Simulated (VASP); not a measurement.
# YTl (Pm-3m) in VASP: notebook, part 2 of 2

VASP 6.6.1. Earlier steps stand in the parts before.

## (3) Single point, PBEsol

This run uses another cell than the first one, of 25.53 Å³/atom, 1.021 times its volume.

INCAR

```
PREC     = Accurate       # precision mode
ENCUT    = 520            # plane-wave cutoff, eV
EDIFF    = 1E-7           # SCF threshold, eV
ISMEAR   = 0              # smearing method
SIGMA    = 0.05           # smearing width, eV
LREAL    = False          # projectors in reciprocal space
LASPH    = True           # aspherical terms in the spheres
NELM     = 60             # most SCF steps
ALGO     = Normal         # electronic algorithm
ISIF     = 2              # what is computed and relaxed
LWAVE    = False          # write WAVECAR
LCHARG   = False          # write CHGCAR
GGA      = PS             # functional
NBANDS   = 19             # bands
```

KPOINTS

```
regular mesh
0
Gamma
  8 8 8
```

POSCAR

```
YTl
1.0
    3.7097060353      0.0000000000      0.0000000000
    0.0000000000      3.7097060353      0.0000000000
    0.0000000000      0.0000000000      3.7097060353
Y Tl
1 1
Direct
    0.0000000000      0.0000000000      0.0000000000
    0.5000000000      0.5000000000      0.5000000000
```

Potentials or basis: VASP PAW PBE potentials, release 64 (Y_sv, Tl_d).

On the command line:

```bash
$ cat potpaw_PBE.64/Y_sv/POTCAR potpaw_PBE.64/Tl_d/POTCAR > POTCAR
$ mpirun -np 1 vasp_std > vasp.out
```

Run time: 31 s. Hardware: 1 thread of Intel Xeon Platinum 8375C at 2.90GHz (Ice Lake), shared host; peak memory 0.19 GiB.

Results (log left out):

* Free energy: -10.3817 eV
* Pressure: 1.3 GPa
* Band gap on the k mesh: none (metal or under the smearing width)

Levels at points of the mesh, in eV from the Fermi level:
```csv
k point,band 8,band 9,band 10,band 11,band 12,band 13,band 14,band 15,band 16,band 17
"(0.00, 0.00, 0.00)",-11.46,-11.46,-9.19,-0.11,-0.11,3.22,3.22,3.22,3.70,3.70
"(0.50, 0.00, 0.00)",-11.44,-11.43,-6.92,-4.23,0.00,0.63,0.63,3.56,4.72,7.43
"(0.50, 0.50, 0.00)",-11.59,-11.22,-6.43,-1.44,-1.44,-0.04,2.51,2.51,4.46,4.83
"(0.50, 0.50, 0.50)",-11.21,-11.21,-4.27,-2.60,-2.60,-2.60,4.49,4.49,4.49,4.96
```

Caveat: the PAW data sets were made with another functional, which shifts forces and pressure a little.

## (4) Single point, PBEsol

This run uses another cell than the first one, of 26.40 Å³/atom, 1.056 times its volume.

INCAR

```
SYSTEM = YTl
ALGO     = Normal         ! electronic algorithm
EDIFF    = 1E-6           ! SCF threshold, eV
ENCUT    = 520            ! plane-wave cutoff, eV
GGA      = PS             ! functional
ISIF     = 2              ! what is computed and relaxed
ISMEAR   = 0              ! smearing method
LASPH    = .TRUE.         ! aspherical terms in the spheres
LCHARG   = .TRUE.         ! write CHGCAR
LELF     = .TRUE.         ! ELF
LREAL    = .FALSE.        ! projectors in reciprocal space
LVHAR    = .TRUE.       
LWAVE    = .FALSE.        ! write WAVECAR
NBANDS   = 19             ! bands
NELM     = 100            ! most SCF steps
PREC     = Accurate       ! precision mode
SIGMA    = 0.05           ! smearing width, eV
```

KPOINTS

```
k-points
0
G
  8 8 8
  0 0 0
```

POSCAR

```
YTl
1.0
    3.7514341766      0.0000000000      0.0000000000
    0.0000000000      3.7514341766      0.0000000000
    0.0000000000      0.0000000000      3.7514341766
Y Tl
1 1
Direct
    0.0000000000      0.0000000000      0.0000000000
    0.5000000000      0.5000000000      0.5000000000
```

Potentials or basis: VASP PAW PBE potentials, release 64 (Y_sv, Tl_d).

On the command line:

```bash
$ cat potpaw_PBE.64/Y_sv/POTCAR potpaw_PBE.64/Tl_d/POTCAR > POTCAR
$ mpirun -np 1 vasp_std > vasp.out
```

OUTCAR:

```text
SYSTEM = YTl
   EDIFF = 1E-6
   ENCUT = 520
   GGA = PS
   ISIF = 2
   ISMEAR = 0
   LASPH = .TRUE.
   LREAL = .FALSE.
   NELM = 100
   PREC = Accurate

 ion  position               nearest neighbor table
   1  0.000  0.000  0.000-   2 3.25   2 3.25   2 3.25   2 3.25   2 3.25   2 3.25   2 3.25   2 3.25

   2  0.500  0.500  0.500-   1 3.25   1 3.25   1 3.25   1 3.25   1 3.25   1 3.25   1 3.25   1 3.25

  LATTYP: Found a simple cubic cell.
 ALAT       =     3.7514341766

  Lattice vectors:

 A1 = (   3.7514341766,   0.0000000000,   0.0000000000)
 A2 = (   0.0000000000,   3.7514341766,   0.0000000000)
 A3 = (   0.0000000000,   0.0000000000,   3.7514341766)

Analysis of symmetry for initial positions (statically):
=====================================================================
 Subroutine PRICEL returns:
 Original cell was already a primitive cell.

 Routine SETGRP: Setting up the symmetry group for a
 simple cubic supercell.

 Subroutine GETGRP returns: Found 48 space group operations
 (whereof 48 operations were pure point group operations)
 out of a pool of 48 trial point group operations.

The static configuration has the point symmetry O_h .

Analysis of symmetry for dynamics (positions and initial velocities):
[... 156 lines left out ...]
  ---------------------------------------------------
  free energy    TOTEN  =       -10.38403752 eV

  energy without entropy =      -10.38152359  energy(sigma->0) =      -10.38278055

 E-fermi :   5.9576     XC(G=0): -10.6220

 val. band max:        5.9535780609   @ k =   0.3750   0.1250   0.0000
 cond. band min:       5.9731064105   @ k =   0.5000   0.0000   0.0000
 fundamental gap:      0.0195283496
 Fermi energy:         5.9575542721

 k-point     1 :       0.0000    0.0000    0.0000
  band No.  band energies     occupation
      1     -36.9814      2.00000
      2     -16.9191      2.00000
      3     -16.9191      2.00000
      4     -16.9191      2.00000
      5      -5.7298      2.00000
      6      -5.7298      2.00000
[... 505 lines left out ...]
      6      -5.5915      2.00000
[... 11 lines left out ...]
     18      11.9199      0.00000
     19      13.0700      0.00000

 [... further k-points ...]
[... 5 lines left out ...]
  --------------------------------------------------------------------------------------
  -------------------------------------------------------------------------------------
  Total       -0.3119399     -0.3119399     -0.3119399      0.0000000     -0.0000000      0.0000000
  in kB       -9.4665022     -9.4665022     -9.4665022      0.0000000     -0.0000000      0.0000000
  external PRESSURE =      -9.4665022 kB  Pullay stress =       0.0000000 kB

 VOLUME and BASIS-vectors are now :
 -----------------------------------------------------------------------------
  energy-cutoff  :      520.00
  volume of cell :       52.79
      direct lattice vectors                 reciprocal lattice vectors
     3.751434177  0.000000000  0.000000000     0.266564720  0.000000000  0.000000000
     0.000000000  3.751434177  0.000000000     0.000000000  0.266564720  0.000000000
     0.000000000  0.000000000  3.751434177     0.000000000  0.000000000  0.266564720

 POSITION                                       TOTAL-FORCE (eV/Angst)
 -----------------------------------------------------------------------------------
      0.00000      0.00000      0.00000         0.000000      0.000000      0.000000
      1.87572      1.87572      1.87572         0.000000      0.000000      0.000000
 -----------------------------------------------------------------------------------
    total drift:                                0.000000      0.000000      0.000000

  FREE ENERGIE OF THE ION-ELECTRON SYSTEM (eV)
  ---------------------------------------------------
  free  energy   TOTEN  =       -10.3840375163 eV

  energy  without entropy=      -10.3815235894  energy(sigma->0) =      -10.38278055
```

Wall time 29 s (1 thread of Intel Xeon Platinum 8375C at 2.90GHz (Ice Lake), shared host); peak memory 0.19 GiB.

Results:

| Item | Value |
| --- | --- |
| Free energy | -10.3840 eV |
| Pressure | -0.9 GPa |
| Band gap on the k mesh | none (metal or under the smearing width) |

Caveat: the PAW data sets were made with another functional, which shifts forces and pressure a little.

## (5) The runs side by side

| cell | gap on the mesh (eV) | pressure (GPa) |
| --- | --- | --- |
| Pm-3m, 25.01 Å³/atom | none | 2.8 |
| Pm-3m, 25.53 Å³/atom | none | 1.3 |
| Pm-3m, 26.4 Å³/atom | none | -0.9 |

Alike in all rows: task single point; level PBEsol; potentials or basis VASP PAW PBE potentials, release 64 (Y_sv, Tl_d); no spin polarisation; k mesh 8 × 8 × 8; cutoff (eV) 520; smearing gaussian 0.05 eV.

Every run on the cell as given and a fine mesh finds a metal.

Caveats: the PAW data sets were made with another functional, which shifts forces and pressure a little.

Total energies depend on the potentials used, so only differences within one code and one set of settings carry meaning.
